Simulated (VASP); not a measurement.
# InBrF₂: constrained RPA: how the levels kept from screening move one pair's Coulomb integrals

InBrF₂, molecule in box, 4 atoms in the cell. PBE, constrained RPA for the effective Coulomb interaction; PAW potentials F_GW, In_d_GW, Br_GW (PBE set).

Room added around the molecule (Å): 8; Target states: HOMO and LUMO; Empty bands asked for: 372; Cutoff of the response function (eV): 80.

## Input

INCAR.step1:
```
ENCUT = 490
PREC = Accurate
ISMEAR = -1
SIGMA = 0.02
LASPH = T
EDIFF = 1E-7
GGA = PE
ALGO = Normal
NELM = 150
LWAVE = T
LCHARG = F
```

INCAR.step2, as INCAR.step1 but for:
```
- NELM = 150
+ NELM = 40
+ NELMIN = 12
+ NBANDS = 389
+ LOPTICS = T
```

INCAR.step3:
```
ENCUT = 490
PREC = Accurate
ISMEAR = -1
SIGMA = 0.02
LASPH = T
GGA = PE
ALGO = CRPA
NBANDS = 392
ENCUTGW = 80
PRECFOCK = Fast
LOCALIZED_BASIS = BLOCH
LWAVE = F
LCHARG = F
NTARGET_STATES = 17 18
```

INCAR.step4, as INCAR.step3 but for:
```
+ NCRPA_BANDS = 17 18
```

INCAR.step5 to INCAR.step6 change the same tag again: NCRPA_BANDS = 16 17 18 19, 15 16 17 18 19 20.

KPOINTS:
```
k-points
0
Gamma
  1 1 1
```

POSCAR:
```
InBrF2
1.0
   10.3300000000      0.0000000000      0.0000000000
    0.0000000000     10.8800000000      0.0000000000
    0.0000000000      0.0000000000     11.0100000000
F In Br
2 1 1
Direct
    0.6121490800      0.5950505600      0.6365395100
    0.6128267200      0.3677251800      0.4489918200
    0.5440464700      0.5272288600      0.4882833800
    0.3871732800      0.6322748200      0.3634604900
```

Commands (each step's output is kept before the next begins):
```
cat potpaw_PBE.64/F_GW/POTCAR potpaw_PBE.64/In_d_GW/POTCAR potpaw_PBE.64/Br_GW/POTCAR > POTCAR
cp INCAR.step1 INCAR
mpirun -np 4 vasp_std > vasp.out
cp INCAR.step2 INCAR
mpirun -np 4 vasp_std > vasp.out
cp INCAR.step3 INCAR
mpirun -np 4 vasp_std > vasp.out
rm WFULL*.tmp
cp INCAR.step4 INCAR
mpirun -np 4 vasp_std > vasp.out
rm WFULL*.tmp
cp INCAR.step5 INCAR
mpirun -np 4 vasp_std > vasp.out
rm WFULL*.tmp
cp INCAR.step6 INCAR
mpirun -np 4 vasp_std > vasp.out
```

## Result

- Smallest screened Coulomb mean in the table (eV): 6.64
- Largest (eV): 6.74

The same integrals with different levels kept from screening:

| Transitions left out of the screening | Number of target states | Screened Coulomb mean (eV) | Screened exchange between states (eV) | Bare exchange between states (eV) |
|---|---|---|---|---|
| nothing | 2 | 6.64 | 0.15 | 0.24 |
| HOMO and LUMO (bands 17 to 18) | 2 | 6.64 | 0.17 | 0.24 |
| HOMO-1 to LUMO+1 (bands 16 to 19) | 2 | 6.67 | 0.17 | 0.24 |
| HOMO-2 to LUMO+2 (bands 15 to 20) | 2 | 6.74 | 0.17 | 0.24 |

Target levels:

| Band | Energy (eV) | Occupation |
|---|---|---|
| 17 | -7.45 | 1.00 |
| 18 | -3.60 | 0.00 |

Limits: another level lies only 0.15 eV from the targets, so small changes of the settings can swap it in.

VASP 6.6.1 took 217 s on 4 cores (Intel Xeon Platinum 8488C (Sapphire Rapids)), a shared host.
